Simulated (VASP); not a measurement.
# SrBe (Pm-3m) in VASP: a series of runs, part 2 of 2

VASP 6.6.1.

## Step 3: Single point, PBEsol

This run uses another cell than the first one, of 25.35 Å³/atom.

Contents of INCAR:

```
SYSTEM = SrBe
PREC     = Accurate       ! precision mode
ENCUT    = 520            ! plane-wave cutoff, eV
EDIFF    = 1E-6           ! SCF threshold, eV
ISMEAR   = 0              ! smearing method
SIGMA    = 0.05           ! smearing width, eV
LREAL    = .FALSE.        ! projectors in reciprocal space
LASPH    = .TRUE.         ! aspherical terms in the spheres
NELM     = 80             ! most SCF steps
ALGO     = Normal         ! electronic algorithm
ISIF     = 2              ! what is computed and relaxed
LWAVE    = .FALSE.        ! write WAVECAR
LCHARG   = .FALSE.        ! write CHGCAR
GGA      = PS             ! functional
NBANDS   = 13             ! bands
```

Contents of KPOINTS:

```
Automatic mesh
0
G
  11 11 11
  0 0 0
```

Contents of POSCAR:

```
SrBe
1.0
    3.7013251446      0.0000000000      0.0000000000
    0.0000000000      3.7013251446      0.0000000000
    0.0000000000      0.0000000000      3.7013251446
Sr Be
1 1
Direct
    0.0000000000      0.0000000000      0.0000000000
    0.5000000000      0.5000000000      0.5000000000
```

Potentials or basis: VASP PAW PBE potentials, release 64 (Sr_sv, Be).

Launch:

```sh
$ cat potpaw_PBE.64/Sr_sv/POTCAR potpaw_PBE.64/Be/POTCAR > POTCAR
$ mpirun -np 1 vasp_std > vasp.out
```

OUTCAR:

```text
SYSTEM = SrBe
   PREC = Accurate
   ENCUT = 520
   EDIFF = 1E-6
   ISMEAR = 0
   LREAL = .FALSE.
   LASPH = .TRUE.
   NELM = 80
   ISIF = 2
   GGA = PS

 ion  position               nearest neighbor table
   1  0.000  0.000  0.000-   2 3.21   2 3.21   2 3.21   2 3.21   2 3.21   2 3.21   2 3.21   2 3.21

   2  0.500  0.500  0.500-   1 3.21   1 3.21   1 3.21   1 3.21   1 3.21   1 3.21   1 3.21   1 3.21

  LATTYP: Found a simple cubic cell.
 ALAT       =     3.7013251446

  Lattice vectors:

 A1 = (   3.7013251446,   0.0000000000,   0.0000000000)
 A2 = (   0.0000000000,   3.7013251446,   0.0000000000)
 A3 = (   0.0000000000,   0.0000000000,   3.7013251446)

Analysis of symmetry for initial positions (statically):
=====================================================================
 Subroutine PRICEL returns:
 Original cell was already a primitive cell.

 Routine SETGRP: Setting up the symmetry group for a
 simple cubic supercell.

 Subroutine GETGRP returns: Found 48 space group operations
 (whereof 48 operations were pure point group operations)
 out of a pool of 48 trial point group operations.

The static configuration has the point symmetry O_h .

Analysis of symmetry for dynamics (positions and initial velocities):
=====================================================================
 Subroutine PRICEL returns:
 Original cell was already a primitive cell.

 Routine SETGRP: Setting up the symmetry group for a
 simple cubic supercell.

 Subroutine GETGRP returns: Found 48 space group operations
 (whereof 48 operations were pure point group operations)
 out of a pool of 48 trial point group operations.

The dynamic configuration has the point symmetry O_h .

 Subroutine INISYM returns: Found 48 space group operations
 (whereof 48 operations are pure point group operations),
 and found     1 'primitive' translations

----------------------------------------------------------------------------------------

                                     Primitive cell

  volume of cell :      50.7074

[... 118 lines left out ...]
   LRPA    =     F    only Hartree local field effects (RPA)
 non-spin polarized calculation
 Gauss-broadening in eV      SIGMA  =   0.05
  energy-cutoff  :      520.00
  volume of cell :       50.71
 maximum number of plane-waves:      1379
 NGX is ok and might be reduce to    28
   NGX = 13   NGY = 13   NGZ = 13

 number of electron      12.0000000 magnetization

 Free energy of the ion-electron system (eV)
  ---------------------------------------------------
  ext. energy  EPLUGINS =         0.00000000
  ---------------------------------------------------
  free energy    TOTEN  =        -4.74676404 eV

  energy without entropy =       -4.74343699  energy(sigma->0) =       -4.74510051

 E-fermi :   2.4226     XC(G=0):  -8.8473

 val. band max:        2.4212306414   @ k =   0.4545   0.4545   0.0000
 cond. band min:       2.4280513424   @ k =   0.3636   0.3636   0.1818
 fundamental gap:      0.0068207011
 Fermi energy:         2.4226483451

 k-point     1 :       0.0000    0.0000    0.0000
  band No.  band energies     occupation
      1     -32.6107      2.00000
      2     -14.4965      2.00000
      3     -14.4965      2.00000
      4     -14.4965      2.00000
      5      -2.7808      2.00000
      6       3.7399      0.00000
      7       3.7399      0.00000
      8       5.9969      0.00000
      9       5.9969      0.00000
     10       5.9969      0.00000
     11       8.7752      0.00000
     12       8.7752      0.00000
     13       8.7752      0.00000
[... 354 lines left out ...]
  band No.  band energies     occupation
      1     -32.5870      2.00000
      2     -14.7617      2.00000
      3     -14.5071      2.00000
      4     -14.5013      2.00000
      5      -1.6640      2.00000
      6       2.3449      1.97207
      7       3.9144      0.00000
      8       4.8702      0.00000
      9       5.2813      0.00000
     10       7.3788      0.00000
     11       8.3758      0.00000
     12       9.8978      0.00000
     13      10.0555      0.00000

 [... further k-points ...]

------------------------ aborting loop because EDIFF is reached ----------------------------------------

  FORCE on cell =-STRESS in cart. coord.  units (eV):
  Direction    XX          YY          ZZ          XY          YZ          ZX
  --------------------------------------------------------------------------------------
  -------------------------------------------------------------------------------------
  Total        0.0237106      0.0237106      0.0237106     -0.0000000      0.0000000     -0.0000000
  in kB        0.7491726      0.7491726      0.7491726     -0.0000000      0.0000000     -0.0000000
  external PRESSURE =       0.7491726 kB  Pullay stress =       0.0000000 kB

 VOLUME and BASIS-vectors are now :
 -----------------------------------------------------------------------------
  energy-cutoff  :      520.00
  volume of cell :       50.71
      direct lattice vectors                 reciprocal lattice vectors
     3.701325145  0.000000000  0.000000000     0.270173508  0.000000000  0.000000000
     0.000000000  3.701325145  0.000000000     0.000000000  0.270173508  0.000000000
     0.000000000  0.000000000  3.701325145     0.000000000  0.000000000  0.270173508

 POSITION                                       TOTAL-FORCE (eV/Angst)
 -----------------------------------------------------------------------------------
      0.00000      0.00000      0.00000         0.000000      0.000000      0.000000
      1.85066      1.85066      1.85066         0.000000      0.000000      0.000000
 -----------------------------------------------------------------------------------
    total drift:                               -0.000000     -0.000000     -0.000000

  FREE ENERGIE OF THE ION-ELECTRON SYSTEM (eV)
  ---------------------------------------------------
  free  energy   TOTEN  =        -4.7467640405 eV

  energy  without entropy=       -4.7434369891  energy(sigma->0) =       -4.74510051
```

OSZICAR:

```text
N       E                     dE             d eps       ncg     rms          rms(c)
DAV:   1     0.369218145573E+02    0.36922E+02   -0.56261E+03  1456   0.825E+02
DAV:   2    -0.303607346263E+01   -0.39958E+02   -0.38564E+02  1771   0.158E+02
DAV:   3    -0.470966066199E+01   -0.16736E+01   -0.16619E+01  2251   0.252E+01
DAV:   4    -0.476951672661E+01   -0.59856E-01   -0.59822E-01  1843   0.442E+00
DAV:   5    -0.477150709074E+01   -0.19904E-02   -0.19902E-02  2240   0.614E-01    0.182E+01
DAV:   6    -0.475419243154E+01    0.17315E-01   -0.15580E-02  1996   0.104E+00    0.106E+01
DAV:   7    -0.474644079435E+01    0.77516E-02   -0.33298E-02  2309   0.145E+00    0.288E-01
DAV:   8    -0.474669881383E+01   -0.25802E-03   -0.13400E-03  1859   0.224E-01    0.128E-01
DAV:   9    -0.474676075327E+01   -0.61939E-04   -0.11296E-04  2150   0.621E-02    0.242E-02
DAV:  10    -0.474676407355E+01   -0.33203E-05   -0.44442E-06  1818   0.158E-02    0.844E-03
DAV:  11    -0.474676404052E+01    0.33028E-07   -0.98213E-07  1448   0.576E-03
   1 F= -.47467640E+01 E0= -.47451005E+01  d E =-.332705E-02
```

It took 13 s on 1 thread of Intel Xeon Platinum 8488C (Sapphire Rapids), shared host; peak memory 0.18 GiB.

Results:

- Free energy: -4.7468 eV
- Pressure: 0.1 GPa
- Band gap on the k mesh: zero (bands 6 and 7 overlap by 2.31 eV)

Levels at points of the mesh, in eV from the Fermi level:
```
           k point  band 2  band 3  band 4  band 5  band 6  band 7  band 8  band 9  band 10  band 11
(0.00, 0.00, 0.00)  -16.92  -16.92  -16.92   -5.20    1.32    1.32    3.57    3.57     3.57     6.35
```

Caveat: the PAW data sets were made with another functional, which shifts forces and pressure a little.

## Step 4: Single point, PBEsol

This run uses another cell than the first one, of 25.35 Å³/atom.

Contents of INCAR:

```
ALGO = Normal
EDIFF = 1E-6
ENCUT = 520
GGA = PS
ISIF = 2
ISMEAR = 0
LASPH = True
LCHARG = False
LREAL = False
LWAVE = False
NBANDS = 13
NELM = 100
PREC = Accurate
SIGMA = 0.05
```

Contents of KPOINTS:

```
k-points
0
Gamma
  11 11 11
```

POSCAR is that of step 3.

Launch:

```sh
$ cat potpaw_PBE.64/Sr_sv/POTCAR potpaw_PBE.64/Be/POTCAR > POTCAR
$ mpirun -np 1 vasp_std > vasp.out
```

Run time: 13 s. Hardware: 1 thread of Intel Xeon Platinum 8488C (Sapphire Rapids), shared host; peak memory 0.18 GiB.

Results (log left out):

- Free energy: -4.7468 eV
- Pressure: 0.1 GPa
- Band gap on the k mesh: zero (bands 6 and 7 overlap by 2.31 eV)

Levels at points of the mesh, in eV from the Fermi level:
```csv
k point,band 4,band 5,band 6,band 7,band 8,band 9
"(0.00, 0.00, 0.00)",-16.92,-5.20,1.32,1.32,3.57,3.57
```

Caveat: the PAW data sets were made with another functional, which shifts forces and pressure a little.

## Step 5: Single point, PBEsol

This run uses another cell than the first one, of 25.86 Å³/atom.

Contents of INCAR:

```
SYSTEM = SrBe
  PREC = Accurate
  ENCUT = 520
  EDIFF = 1E-6
  ISMEAR = 0
  SIGMA = 0.05
  LREAL = .FALSE.
  LASPH = .TRUE.
  NELM = 60
  ALGO = Normal
  ISIF = 2
  LWAVE = .FALSE.
  LCHARG = .FALSE.
  GGA = PS
  NBANDS = 13
```

Contents of KPOINTS:

```
Automatic mesh
0
G
  11 11 11
  0 0 0
```

Contents of POSCAR:

```
SrBe
1.0
    3.7258379461      0.0000000000      0.0000000000
    0.0000000000      3.7258379461      0.0000000000
    0.0000000000      0.0000000000      3.7258379461
Sr Be
1 1
Direct
    0.0000000000      0.0000000000      0.0000000000
    0.5000000000      0.5000000000      0.5000000000
```

Launch:

```sh
$ cat potpaw_PBE.64/Sr_sv/POTCAR potpaw_PBE.64/Be/POTCAR > POTCAR
$ mpirun -np 1 vasp_std > vasp.out
```

Wall time 13 s (1 thread of Intel Xeon Platinum 8488C (Sapphire Rapids), shared host); peak memory 0.18 GiB.

The run converged. Its results:

```
Free energy            : -4.7454 eV
Pressure               : -0.5 GPa
Band gap on the k mesh : zero (bands 6 and 7 overlap by 2.29 eV)
```

Levels at points of the mesh, in eV from the Fermi level:
```
           k point  band 4  band 5  band 6  band 7  band 8  band 9
(0.00, 0.00, 0.00)  -16.97   -5.17    1.33    1.33    3.52    3.52
```

Caveat: the PAW data sets were made with another functional, which shifts forces and pressure a little.

## Step 6: Overview

| cell | gap on the mesh (eV) | pressure (GPa) |
| --- | --- | --- |
| a = 3.676 Å, 2 atoms | none | 0.7 |
| a = 3.701 Å, 2 atoms | none | 0.1 |
| a = 3.726 Å, 2 atoms | none | -0.5 |

Alike in all rows: task single point; level PBEsol; potentials or basis VASP PAW PBE potentials, release 64 (Sr_sv, Be); no spin polarisation; k mesh 11 × 11 × 11; cutoff (eV) 520; smearing gaussian 0.05 eV.

Caveats: the PAW data sets were made with another functional, which shifts forces and pressure a little.

Absolute energies hang on the potentials; compare differences alone.
